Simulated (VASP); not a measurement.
# RbBi (P4/mmm) in VASP: further runs, part 2 of 2

VASP 6.6.1. The steps go on from the part before.

### 5 Single point, PBE

This run uses another cell than the first one, of 23.46 Å³/atom.

The input, INCAR:

```
SYSTEM = RbBi
  PREC = Accurate
  ENCUT = 500
  EDIFF = 1E-6
  ISMEAR = -1
  SIGMA = 0.1
  LREAL = .False.
  LASPH = .True.
  NELM = 120
  ALGO = Normal
  ISIF = 2
  LWAVE = .False.
  LCHARG = .True.
  GGA = PE
  LELF = .True.
  LVHAR = .True.
  NBANDS = 19
  GGA_COMPAT = .False.
```

The input, KPOINTS:

```
Automatic mesh
0
Gamma
  5 5 4
  0 0 0
```

The input, POSCAR:

```
RbBi
1.0
    3.0232284644      0.0000000000      0.0000000000
    0.0000000000      3.0232284644      0.0000000000
    0.0000000000      0.0000000000      5.1326209828
Rb Bi
1 1
Direct
    0.0000000000      0.0000000000      0.0000000000
    0.5000000000      0.5000000000      0.5000000000
```

Command:

```bash
$ cat potpaw_PBE.64/Rb_sv/POTCAR potpaw_PBE.64/Bi_d/POTCAR > POTCAR
$ mpirun -np 1 vasp_std > vasp.out
```

It took 26 s on 1 thread of Intel Xeon 8481C, shared host; peak memory 0.16 GiB.

Results (log left out):

| Quantity | Value |
| --- | --- |
| Free energy | -3.4026 eV |
| Pressure | 30.3 GPa |
| Band gap on the k mesh | zero (bands 12 and 13 overlap by 3.89 eV) |

Levels at points of the mesh, in eV from the Fermi level:
```tsv
k point	band 10	band 11	band 12	band 13	band 14	band 15
(0.00, 0.00, 0.00)	-11.21	-1.71	0.79	2.67	4.54	4.54
(0.00, 0.00, 0.50)	-10.93	-4.33	2.16	2.67	3.69	3.69
```

Caveat: the k points lie up to 0.42 Å⁻¹ apart, too coarse for converged energies and pressures of a metal; spin-orbit coupling is left out, which moves the levels of the heavy elements.

### 6 Single point, PBE

This run uses another cell than the first one, of 27.13 Å³/atom.

The input, INCAR:

```
SYSTEM = RbBi
  PREC = Accurate
  ENCUT = 500
  EDIFF = 1E-6
  ISMEAR = -1
  SIGMA = 0.1
  LREAL = .FALSE.
  LASPH = .TRUE.
  NELM = 120
  ALGO = Normal
  ISIF = 2
  LWAVE = .FALSE.
  LCHARG = .FALSE.
  GGA = PE
  NBANDS = 19
  GGA_COMPAT = .FALSE.
```

The input, KPOINTS:

```
regular mesh
0
G
  5 5 4
  0 0 0
```

The input, POSCAR:

```
RbBi
1.0
    3.1814395765      0.0000000000      0.0000000000
    0.0000000000      3.1814395765      0.0000000000
    0.0000000000      0.0000000000      5.3599712690
Rb Bi
1 1
Direct
    0.0000000000      0.0000000000      0.0000000000
    0.5000000000      0.5000000000      0.5000000000
```

Potentials or basis: VASP PAW PBE potentials, release 64 (Rb_sv, Bi_d).

Command:

```bash
$ cat potpaw_PBE.64/Rb_sv/POTCAR potpaw_PBE.64/Bi_d/POTCAR > POTCAR
$ mpirun -np 1 vasp_std > vasp.out
```

OUTCAR:

```text
SYSTEM = RbBi
   PREC = Accurate
   ENCUT = 500
   EDIFF = 1E-6
   ISMEAR = -1
   LREAL = .FALSE.
   LASPH = .TRUE.
   NELM = 120
   ISIF = 2
   GGA = PE

 ion  position               nearest neighbor table
   1  0.000  0.000  0.000-   2 3.50   2 3.50   2 3.50   2 3.50   2 3.50   2 3.50   2 3.50   2 3.50

   2  0.500  0.500  0.500-   1 3.50   1 3.50   1 3.50   1 3.50   1 3.50   1 3.50   1 3.50   1 3.50

  LATTYP: Found a simple tetragonal cell.
 ALAT       =     3.1814395765
[... 578 lines left out ...]
------------------------ aborting loop because EDIFF is reached ----------------------------------------

  FORCE on cell =-STRESS in cart. coord.  units (eV):
  Direction    XX          YY          ZZ          XY          YZ          ZX
  --------------------------------------------------------------------------------------
  -------------------------------------------------------------------------------------
  Total        5.1227102      5.1227102      5.1104104      0.0000000      0.0000000     -0.0000000
  in kB      151.2866291    151.2866291    150.9233851      0.0000000      0.0000000     -0.0000000
  external PRESSURE =     151.1655477 kB  Pullay stress =       0.0000000 kB

 VOLUME and BASIS-vectors are now :
 -----------------------------------------------------------------------------
  energy-cutoff  :      500.00
  volume of cell :       54.25
      direct lattice vectors                 reciprocal lattice vectors
     3.181439576  0.000000000  0.000000000     0.314323116  0.000000000  0.000000000
     0.000000000  3.181439576  0.000000000     0.000000000  0.314323116  0.000000000
     0.000000000  0.000000000  5.359971269     0.000000000  0.000000000  0.186568164

 POSITION                                       TOTAL-FORCE (eV/Angst)
 -----------------------------------------------------------------------------------
      0.00000      0.00000      0.00000         0.000000      0.000000      0.000000
      1.59072      1.59072      2.67999         0.000000      0.000000      0.000000
 -----------------------------------------------------------------------------------
    total drift:                                0.000000      0.000000     -0.000000

  FREE ENERGIE OF THE ION-ELECTRON SYSTEM (eV)
  ---------------------------------------------------
  free  energy   TOTEN  =        -4.4061039560 eV

  energy  without entropy=       -4.3719024404  energy(sigma->0) =       -4.38900320
```

stdout:

```text
POSCAR found type information on POSCAR RbBi
 POSCAR found :  2 types and       2 ions
 scaLAPACK will be used
 LDA part: xc-table for (Slater+PW92), standard interpolation
 POSCAR, INCAR and KPOINTS ok, starting setup
 FFT: planning ... GRIDC
 FFT: planning ... GRID_SOFT
 FFT: planning ... GRID
 WAVECAR not read
 entering main loop
```

Run time: 12 s. Hardware: 1 thread of Intel Xeon 8481C, shared host; peak memory 0.16 GiB.

Results:

```yaml
Free_energy: -4.4061 eV
Pressure: 15.1 GPa
Band_gap_on_the_k_mesh: zero (bands 12 and 13 overlap by 3.72 eV)
```

Levels at points of the mesh, in eV from the Fermi level:
```tsv
k point	band 9	band 10	band 11	band 12	band 13	band 14	band 15	band 16
(0.00, 0.00, 0.00)	-11.35	-11.35	-1.74	0.70	2.98	3.93	3.93	5.89
(0.00, 0.00, 0.50)	-11.33	-10.87	-3.88	2.41	3.03	3.34	3.34	7.15
```

Caveat: the k points lie up to 0.39 Å⁻¹ apart, too coarse for converged energies and pressures of a metal; spin-orbit coupling is left out, which moves the levels of the heavy elements.

### 7 The runs side by side

```tsv
task	cell	gap on the mesh (eV)	pressure (GPa)
relaxation of cell and atoms	relaxed to 30 GPa from a = 3.970, b = 3.970, c = 5.359 Å, 2 atoms	none	30.0
single point	a = 2.928, b = 2.928, c = 4.975 Å, 2 atoms	none	45.5
single point	a = 3.633, b = 3.633, c = 5.874 Å, 2 atoms	none	0.0
single point	a = 3.023, b = 3.023, c = 5.133 Å, 2 atoms	none	30.3
single point	a = 3.181, b = 3.181, c = 5.360 Å, 2 atoms	none	15.1
```

Alike in all rows: level PBE; potentials or basis VASP PAW PBE potentials, release 64 (Rb_sv, Bi_d); no spin polarisation; k mesh 5 × 5 × 4; cutoff (eV) 500; smearing fermi-dirac 0.1 eV.

Caveats: some runs use coarse meshes; spin-orbit coupling is left out, which moves the levels of the heavy elements; the cell is relaxed towards a set pressure, so the run minimises the enthalpy, not the energy (at least some runs); the volume moved by over 15 % at a fixed basis, so the end points are rough (at least some runs).

Absolute energies hang on the potentials; compare differences alone.
